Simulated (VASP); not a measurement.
Output of a VASP run:

**OUTCAR**
```
 ion  position               nearest neighbor table
   1  0.500  0.500  0.500-   2 2.91   2 2.91   2 2.91   2 2.91   2 2.91   2 2.91
   2  0.000  0.000  0.000-   1 2.91   1 2.91   1 2.91   1 2.91   1 2.91   1 2.91
  LATTYP: Found a face centered cubic cell.
 ALAT       =     5.8106100000
 Subroutine PRICEL returns:
 Original cell was already a primitive cell.
 Subroutine GETGRP returns: Found 48 space group operations
The static configuration has the point symmetry O_h .
The dynamic configuration has the point symmetry O_h .
 Subroutine INISYM returns: Found 48 space group operations
 Subroutine IBZKPT returns following result:
 Found     20 irreducible k-points:

 Following reciprocal coordinates:
            Coordinates               Weight
  0.000000  0.000000  0.000000      1.000000
  0.142857  0.000000  0.000000      8.000000
  0.285714  0.000000  0.000000      8.000000
  0.428571  0.000000  0.000000      8.000000
  0.142857  0.142857  0.000000      6.000000
  0.285714  0.142857  0.000000     24.000000
  0.428571  0.142857  0.000000     24.000000
 -0.428571  0.142857  0.000000     24.000000
 -0.285714  0.142857  0.000000     24.000000
 -0.142857  0.142857  0.000000     12.000000
  0.285714  0.285714  0.000000      6.000000
  0.428571  0.285714  0.000000     24.000000
 -0.428571  0.285714  0.000000     24.000000
 -0.285714  0.285714  0.000000     12.000000
  0.428571  0.428571  0.000000      6.000000
 -0.428571  0.428571  0.000000     12.000000
  0.428571  0.285714  0.142857     24.000000
 -0.428571  0.285714  0.142857     48.000000
 -0.428571  0.428571  0.142857     24.000000
 -0.285714  0.428571  0.142857     24.000000
   k-points           NKPTS =     20   k-points in BZ     NKDIM =     20   number of bands    NBANDS=     14
   number of dos      NEDOS =    301   number of ions     NIONS =      2
   total plane-waves  NPLWV =  21952
   dimension x,y,z NGX =    28 NGY =   28 NGZ =   28
   dimension x,y,z NGXF=    56 NGYF=   56 NGZF=   56
   ions per type =               1   1
   PREC   = accura    normal or accurate (medium, high low for compatibility)
   ISTART =      0    job   : 0-new  1-cont  2-samecut
   ICHARG =      2    charge: 1-file 2-atom 10-const
   ISPIN  =      1    spin polarized calculation?
   LNONCOLLINEAR =      F non collinear calculations
   LSORBIT =      F    spin-orbit coupling
   INIWAV =      1    electr: 0-lowe 1-rand  2-diag
   ENCUT  =  400.0 eV  29.40 Ry    5.42 a.u.   6.70  6.70  6.70*2*pi/ulx,y,z
   NELM   =    100;   NELMIN=  2; NELMDL= -5     # of ELM steps
   EDIFF  = 0.1E-05   stopping-criterion for ELM
   LREAL  =      F    real-space projection
   NLSPLINE    = F    spline interpolate recip. space projectors
   LMAXMIX     =    4 max onsite mixed and CHGCAR
   VOSKOWN=      0    Vosko Wilk Nusair interpolation
   EDIFFG = -.1E-01   stopping-criterion for IOM
   NSW    =     60    number of steps for IOM
   NBLOCK =      1;   KBLOCK =     60    inner block; outer block
   IBRION =      2    ionic relax: 0-MD 1-quasi-New 2-CG
   NFREE  =      1    steps in history (QN), initial steepest desc. (CG)
   ISIF   =      3    stress and relaxation
   ISYM   =      2    0-nonsym 1-usesym 2-fastsym
   TEIN   =    0.0    initial temperature
   TEBEG  =    0.0;   TEEND  =   0.0 temperature during run
   SMASS  =  -3.00    Nose mass-parameter (am)
   PSTRESS=    0.0 pullay stress
   NELECT =      20.0000    total number of electrons
   EFERMI =   0.00;   METHOD = LEGACY
   ISMEAR =     0;   SIGMA  =   0.05  broadening in eV -4-tet -1-fermi 0-gaus
   IALGO  =     38    algorithm
   LDIAG  =      T    sub-space diagonalisation (order eigenvalues)
   IMIX   =      4    mixing-type and parameters
     AMIX     =   0.40;   BMIX     =  1.00
     AMIX_MAG =   1.60;   BMIX_MAG =  1.00
     AMIN     =   0.10
   GGA     = PS    functional components
   VOSKOWN =     0    Vosko Wilk Nusair interpolation
   LHFCALC =     F    Hartree Fock is set to
   LHFONE  =     F    Hartree Fock one center treatment
...
```

OSZICAR:
```
       N       E                     dE             d eps       ncg     rms          rms(c)
DAV:   1     0.114682075275E+03    0.11468E+03   -0.90257E+03   566   0.153E+03
DAV:   2     0.124543519683E+01   -0.11344E+03   -0.11124E+03   590   0.347E+02
DAV:   3    -0.953875187165E+01   -0.10784E+02   -0.10575E+02   746   0.968E+01
DAV:   4    -0.978191378410E+01   -0.24316E+00   -0.24307E+00   584   0.166E+01
DAV:   5    -0.978835176542E+01   -0.64380E-02   -0.64379E-02   814   0.269E+00    0.563E+00
DAV:   6    -0.951238720977E+01    0.27596E+00   -0.83184E-01   792   0.654E+00    0.369E+00
DAV:   7    -0.951014052243E+01    0.22467E-02   -0.82428E-02   608   0.162E+00    0.172E+00
DAV:   8    -0.950949356974E+01    0.64695E-03   -0.75332E-03   632   0.873E-01    0.101E-01
DAV:   9    -0.950943681821E+01    0.56752E-04   -0.10293E-03   818   0.253E-01    0.690E-02
DAV:  10    -0.950948634279E+01   -0.49525E-04   -0.11798E-04   590   0.792E-02    0.138E-02
DAV:  11    -0.950948802290E+01   -0.16801E-05   -0.70609E-06   748   0.265E-02    0.499E-03
DAV:  12    -0.950948799941E+01    0.23492E-07   -0.35304E-07   334   0.868E-03
   1 F= -.95094880E+01 E0= -.95094880E+01  d E =-.950949E+01
       N       E                     dE             d eps       ncg     rms          rms(c)
DAV:   1    -0.989424545750E+01   -0.38476E+00   -0.79648E+00   692   0.451E+01    0.375E+00
DAV:   2    -0.958566063350E+01    0.30858E+00   -0.57492E-01   680   0.131E+01    0.147E+00
DAV:   3    -0.952305904945E+01    0.62602E-01   -0.19474E-01   692   0.738E+00    0.343E-01
DAV:   4    -0.952002589625E+01    0.30332E-02   -0.90287E-03   718   0.878E-01    0.104E-01
DAV:   5    -0.951979707808E+01    0.22882E-03   -0.33547E-04   674   0.146E-01    0.649E-02
DAV:   6    -0.951973899835E+01    0.58080E-04   -0.97907E-05   602   0.118E-01    0.231E-02
DAV:   7    -0.951974055832E+01   -0.15600E-05   -0.57521E-06   666   0.299E-02    0.589E-03
DAV:   8    -0.951973650893E+01    0.40494E-05   -0.21486E-06   566   0.163E-02    0.171E-03
DAV:   9    -0.951973649647E+01    0.12460E-07   -0.91117E-08   298   0.292E-03
   2 F= -.95197365E+01 E0= -.95197365E+01  d E =-.102485E-01
       N       E                     dE             d eps       ncg     rms          rms(c)
DAV:   1    -0.954092545463E+01   -0.21189E-01   -0.45413E-01   692   0.116E+01    0.857E-01
DAV:   2    -0.952455300734E+01    0.16372E-01   -0.29784E-02   680   0.288E+00    0.342E-01
DAV:   3    -0.952102321672E+01    0.35298E-02   -0.10927E-02   698   0.174E+00    0.742E-02
DAV:   4    -0.952085367880E+01    0.16954E-03   -0.44601E-04   672   0.202E-01    0.245E-02
DAV:   5    -0.952082964647E+01    0.24032E-04   -0.20867E-05   748   0.398E-02    0.130E-02
DAV:   6    -0.952082304316E+01    0.66033E-05   -0.56030E-06   596   0.342E-02    0.385E-03
DAV:   7    -0.952082271909E+01    0.32406E-06   -0.40298E-07   298   0.106E-02
   3 F= -.95208227E+01 E0= -.95208227E+01  d E =-.113347E-01
```

OUTCAR:
```
------------------------ aborting loop because EDIFF is reached ----------------------------------------
  FORCE on cell =-STRESS in cart. coord.  units (eV):
  Direction    XX          YY          ZZ          XY          YZ          ZX
  --------------------------------------------------------------------------------------
  Total        0.0101040      0.0101040      0.0101040     -0.0000000     -0.0000000     -0.0000000
  in kB        0.3419708      0.3419708      0.3419708     -0.0000000     -0.0000000     -0.0000000
  external PRESSURE =       0.3419708 kB  Pullay stress =       0.0000000 kB
  volume of cell :       47.34
      direct lattice vectors                 reciprocal lattice vectors
     0.000000000  2.871186148  2.871186148    -0.174144056  0.174144056  0.174144056
     2.871186148  0.000000000  2.871186148     0.174144056 -0.174144056  0.174144056
     2.871186148  2.871186148  0.000000000     0.174144056  0.174144056 -0.174144056
  FREE ENERGIE OF THE ION-ELECTRON SYSTEM (eV)
  ---------------------------------------------------
  free  energy   TOTEN  =        -9.5208227191 eV

  energy  without entropy=       -9.5208227191  energy(sigma->0) =       -9.52082272

 reached required accuracy - stopping structural energy minimisation
```
(Selected blocks of OUTCAR.)

### POSCAR
```
SnS
1
    0.0000000000     2.9053050000     2.9053050000
    2.9053050000     0.0000000000     2.9053050000
    2.9053050000     2.9053050000     0.0000000000
Sn S
1 1
Direct
  0.5000000000   0.5000000000   0.5000000000
  0.0000000000   0.0000000000   0.0000000000
```

Question: Reconstruct the remaining input files.

Answer: One answer among several that fit: the input of the run itself, PBEsol GGA, plane waves, VASP's PBE PAW potentials (set 64).

### KPOINTS
```
Regular mesh
0
gamma
  7 7 7
```

INCAR:
```
SIGMA=0.05   # width (eV)
ALGO=Normal
GGA=PS
ISIF=3   # ions, shape and volume
LMAXMIX=4
PREC=Accurate
LWAVE=.FALSE.
LREAL=.FALSE.   # projection in real space or not
SYSTEM=SnS
IBRION=2
LCHARG=.FALSE.
EDIFF=1E-6
LASPH=.TRUE.   # aspherical one-centre terms
NSW=60   # most ionic steps
EDIFFG=-0.01
ENCUT=400   # plane-wave cut-off (eV)
ISMEAR=0   # Gaussian
NELM=100   # most electronic steps
```

POTCAR, in this order: Sn_d S (PBE.64 set). Program: vasp_std.

Energy and stress use the plane-wave basis of the starting cell.

The structure comes from a computed database's SnS entry (Fm-3m); how it stands against other phases isn't given here. This run relaxes it. Symmetry was kept, so distortions that lower it aren't found.
